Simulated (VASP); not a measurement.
NaBeH3 (a cell with a defect), 5 atoms in the cell. The cell holds a defect, 5 atoms: a = 3.289 Å, b = 3.192 Å, c = 3.312 Å, α = 90.42°, β = 90.06°, γ = 91.21°. The cell was built by a generator and needn't be a form met in nature.

| Quantity | Value |
| --- | --- |
| Program | VASP 6.6.1 |
| Task | molecular dynamics |
| Functional | PBEsol |
| Dispersion | D3(BJ) |
| Potentials or basis | VASP PAW PBE potentials, release 64 (Na_pv, H, Be) |
| Cutoff | 520 eV |
| k mesh | 4 × 5 × 4 |
| Occupations | tetrahedron |
| Spin | no spin polarisation |
| Dipole correction | no |
| Further INCAR settings | ALGO = Normal; EDIFF = 1e-05; ISYM = 0; IBRION = 0; POTIM = 0.25; NSW = 40 |

Potentials or basis: VASP PAW PBE potentials, release 64 (Na_pv, H, Be).

Run with:

```bash
$ cat potpaw_PBE.64/Na_pv/POTCAR potpaw_PBE.64/H/POTCAR potpaw_PBE.64/Be/POTCAR > POTCAR
$ mpirun -np 1 vasp_std > vasp.out
```

Hardware: 1 thread of Intel(R) Xeon(R) Platinum 8488C (Sapphire Rapids), with other jobs on the host.

Question: Estimate the wall time of this run.

Answer: It took 120 s on 1 thread of Intel(R) Xeon(R) Platinum 8488C (Sapphire Rapids), with other jobs on the host, peak memory 0.19 GiB. Counts: scf iterations 170, k points 42, ion steps 40.
